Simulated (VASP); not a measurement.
Energy against volume of NiO (rock salt, AFM-II order). Calculation: rev-vdW-DF2, VASP's PBE PAW potentials (set 64) (plane waves; VASP 6.6.1).

```tsv
V (Å³/atom)	E (eV/atom)
8.434	-4.04251
8.704	-4.06079
8.973	-4.06668
9.242	-4.06202
9.511	-4.04850
```

Problem. Fit a third-order Birch-Murnaghan equation of state.

Solution. 
| Quantity | Value |
|---|---|
| volume per atom | 8.98 Å³/atom |
| bulk modulus | 207 GPa |
| pressure derivative of the bulk modulus | 4.56 |

The compound is NiO in the rock salt, AFM-II order structure. It was relaxed first.
